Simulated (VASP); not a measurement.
```
NbN
1.0
    0.00000     2.19500     2.19500
    2.19500     0.00000     2.19500
    2.19500     2.19500     0.00000
Nb N
1 1
Direct
  0.00000   0.00000   0.00000
  0.50000   0.50000   0.50000
```

Level of theory: PBE GGA, VASP's PBE PAW potentials (set 64) (plane waves; VASP). Numerical set-up: 520 eV cut-off, 13×13×13 Γ-centred mesh, first-order Methfessel-Paxton smearing of 0.10 eV, potentials Nb_pv N.

Question: Give the stress tensor in GPa (positive for a compressed cell).

Answer: 
```
14.25   0.00   0.00
 0.00  14.25   0.00
 0.00   0.00  14.25
```
The pressure is its mean diagonal, 14.25 GPa.

The compound is NbN in the rock salt structure, the cubic δ form, which competes with hexagonal ones. The cell was not relaxed at this level. The run is one of a series of settings (POTCAR Nb_pv N (PBE.64 set) against the base run), some of them coarse on purpose. VASP warned that the highest band is occupied, so more bands are needed.
